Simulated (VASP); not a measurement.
# Cs4Sr3HgF12 (Im-3m) in VASP: single point with LDA

Aim: the single point of Cs4Sr3HgF12 with LDA.

All numbers are computed with VASP 6.6.1; they aren't measurements. Logs are shortened: lines on timing, memory, paths and dates and some standing lists are left out, and cuts for length are marked.

**1. The cell of the first run**

Symmetry: Im-3m, No. 229, cubic system. Conventional cell: a = 9.478 Å, b = 9.478 Å, c = 9.478 Å, α = 90.00°, β = 90.00°, γ = 90.00°. Within 3.1 Å of Sr (site symmetry 4/mmm) lie 6 F at 2.37 to 2.41 Å. Hg (site symmetry m-3m) has 6 F at 2.33 Å within 3.1 Å. Cs (site symmetry -3m) has 12 F at 3.35 Å and 6 Sr at 4.10 Å and 2 Hg at 4.10 Å within 4.4 Å. Within 3.1 Å of F (site symmetry -4m2) lie 2 Sr at 2.37 Å. F (site symmetry 4mm) has 1 Hg at 2.33 Å and 1 Sr at 2.41 Å within 3.1 Å.

**2. Single point, LDA, non-collinear spin, zero start, spin-orbit coupling**

Input file INCAR:

```
SYSTEM = Cs4Sr3HgF12
PREC = Accurate
ENCUT = 520
EDIFF = 1E-6
ISMEAR = -1
SIGMA = 0.02
LREAL = Auto
LASPH = .True.
NELM = 150
ALGO = Normal
ISIF = 2
LWAVE = .False.
LCHARG = .False.
LNONCOLLINEAR = .True.
MAGMOM = 0 0 0 0 0 0 0 0 0 0 0 0 0 0 0 0 0 0 0 0 0 0 0 0 0 0 0 0 0 0 0 0 0 0 0 0 0 0 0 0 0 0 0 0 0 0 0 0 0 0 0 0 0 0 0 0 0 0 0 0
LORBIT = 11
LSORBIT = .True.
GGA_COMPAT = .False.
LORBMOM = .True.
NBANDS = 192
KPAR = 4
```

Input file KPOINTS:

```
Automatic mesh
0
Gamma
  4 4 4
  0 0 0
```

Input file POSCAR:

```
Cs4Sr3HgF12
1.0
    4.7390911338     -4.7390911338     -4.7390911338
   -4.7390911338      4.7390911338     -4.7390911338
    4.7390911338      4.7390911338      4.7390911338
Sr Hg Cs F
3 1 4 12
Direct
    0.5000000000      0.5000000000      0.5000000000
    0.0000000000      0.0000000000      0.5000000000
    0.0000000000      0.5000000000      0.0000000000
    0.5000000000      0.0000000000      0.0000000000
    0.5000000000      0.5000000000      0.0000000000
    0.0000000000      0.0000000000      0.0000000000
    0.0000000000      0.5000000000      0.5000000000
    0.5000000000      0.0000000000      0.5000000000
    0.7500000000      0.7500000000      0.5000000000
    0.2500000000      0.2500000000      0.5000000000
    0.2546013509      0.7546013509      0.0000000000
    0.7453986491      0.2453986491      0.0000000000
    0.5000000000      0.2453986491      0.2453986491
    0.0000000000      0.7500000000      0.2500000000
    0.0000000000      0.2500000000      0.7500000000
    0.5000000000      0.7546013509      0.7546013509
    0.2500000000      0.5000000000      0.2500000000
    0.7453986491      0.0000000000      0.2453986491
    0.7500000000      0.5000000000      0.7500000000
    0.2546013509      0.0000000000      0.7546013509
```

Potentials or basis: VASP PAW LDA potentials, release 64 (Sr_sv, Hg, Cs_sv, F).

Command:

```bash
$ cat potpaw_LDA.64/Sr_sv/POTCAR potpaw_LDA.64/Hg/POTCAR potpaw_LDA.64/Cs_sv/POTCAR potpaw_LDA.64/F/POTCAR > POTCAR
$ mpirun -np 4 vasp_ncl > vasp.out
```

OUTCAR:

```text
SYSTEM = Cs4Sr3HgF12
   PREC = Accurate
   ENCUT = 520
   EDIFF = 1E-6
   ISMEAR = -1
   LREAL = Auto
   LASPH = .True.
   NELM = 150
   ISIF = 2
   LNONCOLLINEAR = .True.
   LORBIT = 11
   LSORBIT = .True.

 ion  position               nearest neighbor table
   1  0.500  0.500  0.500-   9 2.37  10 2.37  17 2.37  19 2.37  13 2.41  16 2.41   7 4.10   8 4.10
                             5 4.10   6 4.10   5 4.10   8 4.10   7 4.10   6 4.10   2 4.74   3 4.74
   2  0.000  0.000  0.500-   9 2.37  10 2.37  14 2.37  15 2.37  18 2.41  20 2.41   7 4.10   8 4.10
                             5 4.10   6 4.10   6 4.10   7 4.10   8 4.10   5 4.10   3 4.74   1 4.74
   3  0.000  0.500  0.000-  14 2.37  15 2.37  17 2.37  19 2.37  11 2.41  12 2.41   7 4.10   8 4.10
                             5 4.10   6 4.10   7 4.10   6 4.10   5 4.10   8 4.10   2 4.74   1 4.74
   4  0.500  0.000  0.000-  11 2.33  12 2.33  13 2.33  16 2.33  18 2.33  20 2.33
   5  0.500  0.500  0.000-   1 4.10   2 4.10   3 4.10   1 4.10   3 4.10   2 4.10
   6  0.000  0.000  0.000-   1 4.10   2 4.10   3 4.10   2 4.10   3 4.10   1 4.10
   7  0.000  0.500  0.500-   1 4.10   2 4.10   3 4.10   3 4.10   2 4.10   1 4.10
   8  0.500  0.000  0.500-   1 4.10   2 4.10   3 4.10   1 4.10   2 4.10   3 4.10
   9  0.750  0.750  0.500-   1 2.37   2 2.37
  10  0.250  0.250  0.500-   1 2.37   2 2.37
  11  0.255  0.755  0.000-   4 2.33   3 2.41
  12  0.745  0.245  0.000-   4 2.33   3 2.41
  13  0.500  0.245  0.245-   4 2.33   1 2.41
  14  0.000  0.750  0.250-   2 2.37   3 2.37
  15  0.000  0.250  0.750-   2 2.37   3 2.37
  16  0.500  0.755  0.755-   4 2.33   1 2.41
  17  0.250  0.500  0.250-   1 2.37   3 2.37
  18  0.745  0.000  0.245-   4 2.33   2 2.41
  19  0.750  0.500  0.750-   1 2.37   3 2.37
  20  0.255  0.000  0.755-   4 2.33   2 2.41

  LATTYP: Found a body centered cubic cell.
 ALAT       =     9.4781822676

  Lattice vectors:

 A1 = (   4.7390911338,  -4.7390911338,  -4.7390911338)
 A2 = (  -4.7390911338,   4.7390911338,  -4.7390911338)
 A3 = (   4.7390911338,   4.7390911338,   4.7390911338)

Analysis of symmetry for initial positions (statically):
=====================================================================
 Subroutine PRICEL returns:
 Original cell was already a primitive cell.

 Routine SETGRP: Setting up the symmetry group for a
 body centered cubic supercell.

 Subroutine GETGRP returns: Found 48 space group operations
 (whereof 12 operations were pure point group operations)
 out of a pool of 48 trial point group operations.

The static configuration has the point symmetry D_3d.
 The point group associated with its full space group is O_h .

Analysis of symmetry for dynamics (positions and initial velocities):
=====================================================================
 Subroutine PRICEL returns:
 Original cell was already a primitive cell.

 Routine SETGRP: Setting up the symmetry group for a
 body centered cubic supercell.

 Subroutine GETGRP returns: Found 48 space group operations
[... 1714 lines left out ...]
 ----------------------------------------
           -0.000   0.000  -0.000

 orbital moment (z)

 # of ion     p       d       tot
 ----------------------------------------
  1         0.000   0.000   0.000
  2         0.000   0.000   0.000
  3         0.000   0.000   0.000
  4         0.000   0.000   0.000
  5         0.000   0.000   0.000
  6        -0.000  -0.000  -0.000
[... 12 lines left out ...]
 19         0.000   0.000   0.000
 20         0.000   0.000   0.000
 ----------------------------------------
           -0.000   0.000  -0.000

 Spin-Orbit-Coupling matrix elements

 Ion:    1  E_soc:     -0.1949742
 l=   1
     0.0000000    -0.0324633    -0.0324633
    -0.0324633     0.0000000    -0.0325001
    -0.0324633    -0.0325001     0.0000000
 l=   2
     0.0000000    -0.0000005     0.0000000    -0.0000007    -0.0000180
    -0.0000005     0.0000000    -0.0000146    -0.0000007    -0.0000035
     0.0000000    -0.0000146     0.0000000    -0.0000167     0.0000000
    -0.0000007    -0.0000007    -0.0000167     0.0000000    -0.0000056
    -0.0000180    -0.0000035     0.0000000    -0.0000056     0.0000000
 l=   3
     0.0000000     0.0000000     0.0000000     0.0000000     0.0000000     0.0000000     0.0000000
     0.0000000     0.0000000     0.0000000     0.0000000     0.0000000     0.0000000     0.0000000
     0.0000000     0.0000000     0.0000000     0.0000000     0.0000000     0.0000000     0.0000000
     0.0000000     0.0000000     0.0000000     0.0000000     0.0000000     0.0000000     0.0000000
[... 369 lines left out ...]
 l=   2
     0.0000000     0.0000000     0.0000000     0.0000000     0.0000000
     0.0000000     0.0000000     0.0000000     0.0000000     0.0000000
     0.0000000     0.0000000     0.0000000     0.0000000     0.0000000
     0.0000000     0.0000000     0.0000000     0.0000000     0.0000000
     0.0000000     0.0000000     0.0000000     0.0000000     0.0000000
 l=   3
     0.0000000     0.0000000     0.0000000     0.0000000     0.0000000     0.0000000     0.0000000
     0.0000000     0.0000000     0.0000000     0.0000000     0.0000000     0.0000000     0.0000000
     0.0000000     0.0000000     0.0000000     0.0000000     0.0000000     0.0000000     0.0000000
     0.0000000     0.0000000     0.0000000     0.0000000     0.0000000     0.0000000     0.0000000
     0.0000000     0.0000000     0.0000000     0.0000000     0.0000000     0.0000000     0.0000000
     0.0000000     0.0000000     0.0000000     0.0000000     0.0000000     0.0000000     0.0000000
     0.0000000     0.0000000     0.0000000     0.0000000     0.0000000     0.0000000     0.0000000

 total charge

# of ion       s       p       d       tot
------------------------------------------
    1        2.005   5.837   0.230   8.071
    2        2.005   5.837   0.230   8.071
    3        2.005   5.837   0.230   8.071
    4        0.416   0.253   9.574  10.243
    5        1.826   4.682   0.021   6.529
    6        1.826   4.682   0.021   6.529
[... 12 lines left out ...]
   19        1.725   4.336   0.000   6.061
   20        1.727   4.299   0.000   6.026
--------------------------------------------------
tot         34.444  88.306  10.346 133.095

 magnetization (x)

# of ion       s       p       d       tot
------------------------------------------
    1        0.000  -0.000   0.000  -0.000
    2        0.000  -0.000   0.000  -0.000
    3        0.000   0.000   0.000   0.000
    4       -0.000  -0.000   0.000  -0.000
    5       -0.000   0.000  -0.000  -0.000
    6        0.000   0.000  -0.000   0.000
[... 12 lines left out ...]
   19        0.000   0.000   0.000   0.000
   20        0.000  -0.000   0.000  -0.000
--------------------------------------------------
tot          0.000  -0.000  -0.000  -0.000

 magnetization (y)

# of ion       s       p       d       tot
------------------------------------------
    1        0.000   0.000   0.000   0.000
    2       -0.000   0.000   0.000  -0.000
    3        0.000  -0.000   0.000  -0.000
    4        0.000   0.000   0.000   0.000
    5        0.000  -0.000   0.000  -0.000
    6       -0.000   0.000   0.000   0.000
[... 12 lines left out ...]
   19        0.000   0.000   0.000   0.000
   20       -0.000   0.000   0.000   0.000
--------------------------------------------------
tot         -0.000   0.000   0.000   0.000

 magnetization (z)

# of ion       s       p       d       tot
------------------------------------------
    1        0.000  -0.000  -0.000  -0.000
    2        0.000   0.000   0.000   0.000
    3       -0.000  -0.000   0.000  -0.000
    4       -0.000   0.000   0.000   0.000
    5        0.000  -0.000   0.000  -0.000
    6       -0.000   0.000  -0.000  -0.000
[... 12 lines left out ...]
   19        0.000   0.000   0.000   0.000
   20       -0.000   0.000   0.000   0.000
--------------------------------------------------
tot          0.000   0.000  -0.000   0.000
```

OSZICAR:

```text
N       E                     dE             d eps       ncg     rms          rms(c)
DAV:   1     0.132424073422E+04    0.13242E+04   -0.83390E+04  3072   0.157E+03
DAV:   2     0.934643006419E+01   -0.13149E+04   -0.12822E+04  3640   0.367E+02
DAV:   3    -0.110696553998E+03   -0.12004E+03   -0.11952E+03  3632   0.114E+02
DAV:   4    -0.114004899800E+03   -0.33083E+01   -0.32991E+01  4096   0.180E+01
DAV:   5    -0.114272459226E+03   -0.26756E+00   -0.26750E+00  4640   0.325E+00    0.519E+01
DAV:   6    -0.101996376464E+03    0.12276E+02   -0.53474E+01  3640   0.326E+01    0.407E+01
DAV:   7    -0.101775825543E+03    0.22055E+00   -0.78414E+00  3864   0.842E+00    0.208E+01
DAV:   8    -0.101389464482E+03    0.38636E+00   -0.11723E+00  3544   0.431E+00    0.528E+00
DAV:   9    -0.101341000220E+03    0.48464E-01   -0.16671E-01  3640   0.148E+00    0.156E+00
DAV:  10    -0.101332847736E+03    0.81525E-02   -0.48077E-02  3856   0.719E-01    0.575E-01
DAV:  11    -0.101331233173E+03    0.16146E-02   -0.85375E-03  3664   0.336E-01    0.222E-01
DAV:  12    -0.101330896267E+03    0.33691E-03   -0.97549E-04  3792   0.132E-01    0.860E-02
DAV:  13    -0.101330828664E+03    0.67603E-04   -0.23807E-04  4408   0.595E-02    0.326E-02
DAV:  14    -0.101330815147E+03    0.13517E-04   -0.53204E-05  3912   0.346E-02    0.203E-02
DAV:  15    -0.101330812699E+03    0.24477E-05   -0.15845E-05  4000   0.168E-02    0.612E-03
DAV:  16    -0.101330812745E+03   -0.46230E-07   -0.35681E-06  3488   0.706E-03
   1 F= -.10133081E+03 E0= -.10133081E+03  d E =-.398809E-11  mag=     0.0000    -0.0000    -0.0000
```

stdout:

```text
POSCAR found type information on POSCAR SrHgCsF
 POSCAR found :  4 types and      20 ions
 scaLAPACK will be used
 LDA part: xc-table for (Slater(with rela. corr.)+CA(PZ))
 , standard interpolation
 POSCAR, INCAR and KPOINTS ok, starting setup
 FFT: planning ... GRIDC
 FFT: planning ... GRID_SOFT
 FFT: planning ... GRID
 WAVECAR not read
 entering main loop
```

Wall time 12 min (4 MPI ranks of Intel Xeon 6975P-C (Granite Rapids), shared host); peak memory 1.7 GiB.

Results:

```
Free energy                                           : -101.3308 eV
Pressure                                              : -3.7 GPa
Largest force                                         : 0.007 eV/Å
Net moment                                            : 0.00 μB per cell
Valence electrons inside the program's atomic spheres : Sr 8.07; Hg 10.24; Cs 6.53; F 6.06, 6.03 (each value once)
```

Forces on the atoms (eV/Å):
```
Sr   0.000  0.000  0.000
Sr   0.000  0.000  0.000
Sr   0.000  0.000  0.000
Hg   0.000  0.000  0.000
Cs   0.000  0.000  0.000
Cs   0.000  0.000  0.000
Cs   0.000  0.000  0.000
Cs   0.000  0.000  0.000
F    0.000  0.000  0.000
F    0.000  0.000  0.000
F    0.000  0.000  0.007
F    0.000  0.000 -0.007
F    0.000  0.007  0.000
F    0.000  0.000  0.000
F    0.000  0.000  0.000
F    0.000 -0.007  0.000
F    0.000  0.000  0.000
F    0.007  0.000  0.000
F    0.000  0.000  0.000
F   -0.007  0.000  0.000
```

Moments on the atoms (μB; x, y, z):
```
Sr  0.00 0.00 0.00
Sr  0.00 0.00 0.00
Sr  0.00 0.00 0.00
Hg  0.00 0.00 0.00
Cs  0.00 0.00 0.00
Cs  0.00 0.00 0.00
Cs  0.00 0.00 0.00
Cs  0.00 0.00 0.00
F   0.00 0.00 0.00
F   0.00 0.00 0.00
F   0.00 0.00 0.00
F   0.00 0.00 0.00
F   0.00 0.00 0.00
F   0.00 0.00 0.00
F   0.00 0.00 0.00
F   0.00 0.00 0.00
F   0.00 0.00 0.00
F   0.00 0.00 0.00
F   0.00 0.00 0.00
F   0.00 0.00 0.00
```

Caveat: the cell stands under tension.
